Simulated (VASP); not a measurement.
Energy against volume of TaC (rock salt). These are revPBE GGA, VASP's PBE PAW potentials (set 64) (plane waves; VASP) values and carry that method's errors. Numerical set-up: 520 eV cut-off, 14×14×14 Γ-centred mesh, first-order Methfessel-Paxton smearing of 0.10 eV, potentials Ta_pv C.

```
V (Å³/atom)  E (eV/atom)
-----------  -----------
10.656         -10.64948
10.997         -10.68367
11.337         -10.69431
11.677         -10.68483
```

Problem. Fit these four points and predict the energy of the run at 12.017 Å³/atom.

Solution. A cubic in V^(−2/3), the third-order Birch-Murnaghan form, passes through the four points with V0 = 11.34 Å³/atom and B0 = 315 GPa, and gives -10.6581 eV/atom there. The run gave -10.6582 eV/atom, -0.1 meV/atom from the fit; all five points give B0 = 315 GPa.

The compound is TaC in the rock salt structure. It was relaxed first.
